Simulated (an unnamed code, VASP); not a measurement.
# Ca4Al6Si4O21 (aluminosilicate glass): VASP beside the unnamed code, part 2 of 2

One calculation is typed for both programs; each brings its own data sets. How far apart do they land? Of the first pair: The structure shown is the start of the unnamed-code relaxation below; VASP solves that cell, so the two are compared at the walk's first step.

VASP 6.6.1 and the unnamed code.

So far. Step 3 (VASP: single point, PBE, start cell, pair 1): The run ends at a pressure of 9.76 GPa, with forces up to 4.9 eV/Å.

### Step 6. VASP: single point, PBE, cell relaxed in part, pair 2

Level of this step: PBE; plane waves and PAW (Si, Al, Ca_sv, O) (VASP).

The same cell, functional, mesh and smearing now go to VASP, with its own data sets.

The input, INCAR:

```
SYSTEM = Ca4Al6Si4O21
PREC = Accurate
ENCUT = 600
EDIFF = 1E-06
NELM = 120
ISMEAR = -1
SIGMA = 0.05
LREAL = Auto
ALGO = Normal
GGA = PE
NBANDS = 124
LORBIT = 11
LWAVE = .FALSE.
LCHARG = .FALSE.
ISIF = 2
LASPH = .TRUE.
GGA_COMPAT = .FALSE.
EFERMI = MIDGAP
```

The input, POSCAR:

```
Ca4Al6Si4O21
1.0
    7.6844956702      0.0000000000      0.0000000000
    0.0000000000      7.6844956702      0.0000000000
    0.0000000000      0.0000000000      7.6844956702
Si Al Ca O
4 6 4 21
Direct
    0.5488561296      0.6435933888      0.1952220502
    0.9917232629      0.5503989892      0.9398143988
    0.1182879135      0.1576330996      0.2543559437
    0.8124803579      0.1791677455      0.0142482629
    0.2120326541      0.3097827783      0.6896285325
    0.4512915658      0.2988812371      0.0150733979
    0.6638956626      0.8349780155      0.8740111260
    0.8729746625      0.4714623328      0.4394990611
    0.1962189213      0.5327502227      0.3323013593
    0.8432643861      0.1327584245      0.6300857988
    0.5288913023      0.5100049244      0.6534558810
    0.5017434449      0.0252599821      0.3392287695
    0.9086352544      0.8277355595      0.2800970448
    0.1927028198      0.8382810966      0.6511163908
    0.7582357925      0.0556793856      0.8443455281
    0.1799875923      0.9969479745      0.3735085795
    0.2865428471      0.2347263377      0.1553257644
    0.0321096170      0.6390367344      0.4698694792
    0.0170229702      0.3296777184      0.3290389934
    0.3810576904      0.6848963675      0.3180664253
    0.9703678699      0.0739057227      0.1151916838
    0.3054739541      0.3951725066      0.4934644316
    0.5043609736      0.5181883797      0.0334481867
    0.8763209513      0.3701412926      0.9622235885
    0.7717938859      0.3506971632      0.5990837488
    0.4102215329      0.2615022244      0.7980310185
    0.0684351322      0.1301356256      0.6879054710
    0.6315338360      0.1941224823      0.1226653013
    0.0805238001      0.6063456589      0.1251741638
    0.4881920071      0.7914948712      0.7368306419
    0.1404328531      0.5081546330      0.7951932411
    0.7077300077      0.5801004395      0.3241445291
    0.8592756080      0.7037625859      0.8687843322
    0.6197129609      0.8301234294      0.1107020077
    0.7605277799      0.9954296703      0.4715768666
```

The input, KPOINTS:

```
Automatic mesh
0
Gamma
1 1 1
0 0 0
```

The projector-augmented-wave data sets are Si, Al, Ca_sv and O (PBE family, release 64).

Started as:

```console
$ mpirun -np 4 vasp_gam
```

What it wrote:

```text
[... set-up lines as in an earlier step ...]
 entering main loop
       N       E                     dE             d eps       ncg     rms          rms(c)
DAV:   1     0.241664293877E+04    0.24166E+04   -0.12730E+05   248   0.182E+03
DAV:   2    -0.639396354527E+02   -0.24806E+04   -0.24059E+04   324   0.460E+02
DAV:   3    -0.284576871482E+03   -0.22064E+03   -0.21954E+03   296   0.149E+02
DAV:   4    -0.293546651920E+03   -0.89698E+01   -0.89478E+01   352   0.259E+01
[...]
DAV:  16    -0.256543015328E+03   -0.93227E-05   -0.35530E-05   296   0.197E-02    0.754E-03
DAV:  17    -0.256543016068E+03   -0.73964E-06   -0.12973E-05   280   0.125E-02    0.367E-03
DAV:  18    -0.256543016035E+03    0.33069E-07   -0.17548E-06   200   0.534E-03
   1 F= -.25654302E+03 E0= -.25654302E+03  d E =-.524568E-16
```

Hardware: 4 MPI ranks of AMD EPYC 7R43 (Zen 3), shared host.

OUTCAR, selected parts (step 6):

```text
  Total       -2.4167632      2.0956199      3.0195548      0.4680478      0.0397353     -9.2501255
  in kB       -8.5329376      7.3990674     10.6612320      1.6525501      0.1402947    -32.6596928
  external PRESSURE =       3.1757873 kB  Pullay stress =       0.0000000 kB

 POSITION                                       TOTAL-FORCE (eV/Angst)
 -----------------------------------------------------------------------------------
      4.21768      4.94569      1.50018         0.005069      0.034281     -0.014440
      7.62089      4.22954      7.22200        -0.053428     -0.016794      0.009499
      0.90898      1.21133      1.95460        -0.029736      0.010491     -0.001044
      6.24350      1.37681      0.10949         0.039296     -0.023264     -0.029590
      1.62936      2.38052      5.29945         0.020870     -0.019689     -0.013908
      3.46795      2.29675      0.11583        -0.033825     -0.019560     -0.014900
      5.10170      6.41638      6.71633         0.028718      0.032609      0.024471
      6.70837      3.62295      3.37733        -0.004330      0.010980     -0.013884
      1.50784      4.09392      2.55357         0.017764      0.045210     -0.005464
      6.48006      1.02018      4.84189         0.015451      0.017809      0.049022
      4.06426      3.91913      5.02148        -0.005888      0.009456      0.011412
      3.85565      0.19411      2.60680        -0.052258     -0.012431      0.024932
      6.98240      6.36073      2.15240         0.010174      0.000407     -0.036235
      1.48082      6.44177      5.00350         0.012914     -0.003021      0.003138
[...]
-----------------------------------------------------------------------------------
    total drift:                               -0.016480     -0.002983     -0.006120

  FREE ENERGIE OF THE ION-ELECTRON SYSTEM (eV)
  ---------------------------------------------------
  free  energy   TOTEN  =      -256.5430160348 eV

  energy  without entropy=     -256.5430160348  energy(sigma->0) =     -256.54301603

[... 1 part as in an earlier step ...]

[... 2 further parts left out ...]
[key lines of the parts left out:]
E-fermi :   4.4270
```

The run ends at a pressure of 0.32 GPa, with forces up to 0.088 eV/Å.

### Step 7. Differences

What differs besides the data sets and the points named for the pairs above, as far as they apply: the cutoff is 420 eV in the unnamed code and 600 eV in VASP (PREC = Accurate, projectors in real space); the unnamed code's pressure holds a Pulay correction, VASP's none. Total energies have different zeros and are not compared.

Compared:

```
              quantity  unnamed  VASP  difference
        pressure (GPa)    0.34   0.32       +0.02
gap on the k mesh (eV)   3.892  3.884      +0.007
```

Forces on 8 of the 35 atoms, those with the largest forces and the largest differences (eV/Å; atoms numbered as in POSCAR):

```
atom         unnamed x, y, z            VASP x, y, z
 Si2   -0.016, -0.011, 0.019   -0.053, -0.017, 0.009
Ca12   -0.018, -0.012, 0.010   -0.052, -0.012, 0.025
 O15  -0.011, -0.023, -0.007  -0.011, -0.047, -0.036
 O16    0.011, -0.025, 0.005    0.023, -0.069, 0.048
 O17   0.028, -0.009, -0.015    0.054, 0.014, -0.046
 O29     0.001, 0.001, 0.011    0.031, -0.015, 0.056
 O30    0.026, 0.022, -0.003     0.023, 0.051, 0.002
 O31   -0.003, 0.023, -0.003   0.030, -0.012, -0.039
```

The forces differ by 21 meV/Å r.m.s., which is 80.7 % of the r.m.s. force of 0.026 eV/Å (both taken over all components). A gap on the mesh is an upper bound, since the band edges may lie between its points.

### Step 8. Summary of results

```yaml
r_m_s_force_difference_single_point_pbe_start_cell_pair_1: 2.3 % of the r.m.s. force
r_m_s_force_difference_single_point_pbe_cell_relaxed_in_part_pair_2: 21 meV/Å
```

What this shows: The r.m.s. force difference is 21 meV/Å (single point, PBE, cell relaxed in part, pair 2), beyond the 12 meV/Å picked in this series as the mark of a large difference. What causes the difference of the single point, PBE, cell relaxed in part, pair 2 pair stays open here. Such differences can come from data sets, numerical settings and the points named under the comparisons, not from the functional's error against experiment.

[Lines on the potential files, build, host, timing and source positions are cut from VASP's logs without a mark.]

[Logs are printed without paths, hosts, clocks, repeated set-up lines and the standing remarks that a program may print on its own settings, such as how far it seeks lower states.]

[Hosts, paths, dates, database ids (printed as entryN), source tags and the programs' standing remarks are cut or masked in the printed files.]

[VASP runs that did not converge can be left out without a line of their own.]
